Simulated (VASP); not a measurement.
All values below come from optB88-vdW, VASP's PBE PAW potentials (set 64) (plane waves; VASP).

Input for VASP

### INCAR
```
AGGAC  =  0.0
ALGO  =  Normal
EDIFF  =  1E-6
EDIFFG  =  -0.02
ENCUT  =  520
GGA  =  BO
IBRION  =  2
ISIF  =  3
ISMEAR  =  1
LASPH  =  T
LCHARG  =  F
LMAXMIX  =  4
LREAL  =  F
LUSE_VDW  =  T
LWAVE  =  F
NELM  =  100
NSW  =  60
PARAM1  =  0.1833333333
PARAM2  =  0.22
PREC  =  Accurate
SIGMA  =  0.1
SYSTEM  =  Ag2O
```

### POSCAR
```
Ag2O
1
    4.7055778966    -0.0000000000     0.0000000000
   -0.0000000000     4.7055778966    -0.0000000000
    0.0000000000    -0.0000000000     4.7055778966
Ag O
4 2
Direct
  0.7500000000   0.2500000000   0.7500000000
  0.2500000000   0.7500000000   0.7500000000
  0.7500000000   0.7500000000   0.2500000000
  0.2500000000   0.2500000000   0.2500000000
  0.0000000000   0.0000000000   0.0000000000
  0.5000000000   0.5000000000   0.5000000000
```

KPOINTS:
```
kpoints
0
gamma
 6 6 6
```

POTCAR, in this order: Ag O (PBE.64 set). Program: vasp_std.

The resulting files:

**OSZICAR**
```
       N       E                     dE             d eps       ncg     rms          rms(c)
DAV:   1     0.411046625862E+03    0.41105E+03   -0.29114E+04  1320   0.164E+03
DAV:   2     0.131345531539E+02   -0.39791E+03   -0.38532E+03  1451   0.368E+02
DAV:   3    -0.101156626854E+02   -0.23250E+02   -0.22986E+02  1508   0.875E+01
DAV:   4    -0.104251228026E+02   -0.30946E+00   -0.30872E+00  1415   0.106E+01
DAV:   5    -0.104282084679E+02   -0.30857E-02   -0.30850E-02  1538   0.104E+00    0.223E+01
DAV:   6    -0.627440794262E+01    0.41538E+01   -0.27091E+01  1621   0.383E+01    0.126E+01
DAV:   7    -0.599470666777E+01    0.27970E+00   -0.25083E+00  1447   0.131E+01    0.920E+00
DAV:   8    -0.612264205031E+01   -0.12794E+00   -0.17131E+00  1414   0.708E+00    0.427E+00
DAV:   9    -0.597888763856E+01    0.14375E+00   -0.43077E-01  1642   0.415E+00    0.106E+00
DAV:  10    -0.597667447501E+01    0.22132E-02   -0.48978E-02  1352   0.126E+00    0.233E-01
DAV:  11    -0.597675383850E+01   -0.79363E-04   -0.10500E-03  1578   0.193E-01    0.163E-01
DAV:  12    -0.597681666616E+01   -0.62828E-04   -0.19756E-04  1500   0.126E-01    0.576E-02
DAV:  13    -0.597677530189E+01    0.41364E-04   -0.14604E-04  1860   0.102E-01    0.143E-02
DAV:  14    -0.597677749167E+01   -0.21898E-05   -0.21859E-05  1333   0.292E-02    0.135E-02
DAV:  15    -0.597677661088E+01    0.88079E-06   -0.39018E-06  1117   0.128E-02
   1 F= -.59767766E+01 E0= -.59769880E+01  d E =-.597678E+01
       N       E                     dE             d eps       ncg     rms          rms(c)
DAV:   1    -0.919889802274E+01   -0.32221E+01   -0.54018E+01  1402   0.579E+01    0.136E+01
DAV:   2    -0.615450559577E+01    0.30444E+01   -0.13576E+01  1523   0.234E+01    0.573E+00
DAV:   3    -0.605510042087E+01    0.99405E-01   -0.40908E-01  1752   0.584E+00    0.403E+00
DAV:   4    -0.604073706281E+01    0.14363E-01   -0.66261E-02  1537   0.172E+00    0.230E+00
DAV:   5    -0.603201486689E+01    0.87222E-02   -0.13175E-02  1371   0.944E-01    0.195E-01
DAV:   6    -0.603159445403E+01    0.42041E-03   -0.65295E-03  1474   0.453E-01    0.998E-02
DAV:   7    -0.603158573553E+01    0.87185E-05   -0.27631E-04  1377   0.972E-02    0.234E-02
DAV:   8    -0.603158667822E+01   -0.94269E-06   -0.23841E-05  1413   0.335E-02    0.105E-02
DAV:   9    -0.603158738925E+01   -0.71103E-06   -0.30432E-06  1110   0.135E-02
   2 F= -.60315874E+01 E0= -.60317535E+01  d E =-.548108E-01
       N       E                     dE             d eps       ncg     rms          rms(c)
DAV:   1    -0.628034678578E+01   -0.24876E+00   -0.39812E+00  1450   0.154E+01    0.342E+00
DAV:   2    -0.604538758933E+01    0.23496E+00   -0.11115E+00  1539   0.695E+00    0.127E+00
DAV:   3    -0.604098220603E+01    0.44054E-02   -0.16470E-02  1688   0.106E+00    0.818E-01
DAV:   4    -0.603982879621E+01    0.11534E-02   -0.29329E-03  1377   0.387E-01    0.370E-01
DAV:   5    -0.603949389035E+01    0.33491E-03   -0.51665E-04  1435   0.211E-01    0.268E-02
DAV:   6    -0.603949526206E+01   -0.13717E-05   -0.17353E-04  1492   0.742E-02    0.190E-02
DAV:   7    -0.603949530871E+01   -0.46643E-07   -0.13206E-05  1299   0.206E-02    0.435E-03
DAV:   8    -0.603949550442E+01   -0.19572E-06   -0.10565E-06   735   0.687E-03
   3 F= -.60394955E+01 E0= -.60396752E+01  d E =-.627189E-01
```

File OUTCAR:
```
------------------------ aborting loop because EDIFF is reached ----------------------------------------
  FORCE on cell =-STRESS in cart. coord.  units (eV):
  Direction    XX          YY          ZZ          XY          YZ          ZX
  --------------------------------------------------------------------------------------
  Total        0.0031701      0.0031701      0.0031701      0.0000000      0.0000000     -0.0000000
  in kB        0.0464980      0.0464980      0.0464980      0.0000000      0.0000000     -0.0000000
  external PRESSURE =       0.0464980 kB  Pullay stress =       0.0000000 kB
  volume of cell :      109.23
      direct lattice vectors                 reciprocal lattice vectors
     4.780261246 -0.000000000  0.000000000     0.209193588 -0.000000000 -0.000000000
     0.000000000  4.780261246 -0.000000000     0.000000000  0.209193588 -0.000000000
     0.000000000  0.000000000  4.780261246    -0.000000000  0.000000000  0.209193588
  FREE ENERGIE OF THE ION-ELECTRON SYSTEM (eV)
  ---------------------------------------------------
  free  energy   TOTEN  =        -6.0394955044 eV

  energy  without entropy=       -6.0400344467  energy(sigma->0) =       -6.03967515

 reached required accuracy - stopping structural energy minimisation
```
(Selected blocks of OUTCAR.)

### CONTCAR
```
Ag2O
   1.00000000000000
     4.7802612457767406   -0.0000000000000000    0.0000000000000000
     0.0000000000000000    4.7802612457767406   -0.0000000000000000
     0.0000000000000000    0.0000000000000000    4.7802612457767406
  Ag              O
     4     2
Direct
     0.7500000000000000    0.2500000000000000    0.7500000000000000
     0.2500000000000000    0.7500000000000000    0.7500000000000000
     0.7500000000000000    0.7500000000000000    0.2500000000000000
     0.2500000000000000    0.2500000000000000    0.2500000000000000
     0.0000000000000000    0.0000000000000000    0.0000000000000000
     0.5000000000000000    0.5000000000000000    0.5000000000000000
```

Energy and stress use the plane-wave basis of the starting cell.

The compound is Ag2O in the cuprite structure. This run relaxes it. Symmetry was kept, so distortions that lower it aren't found.
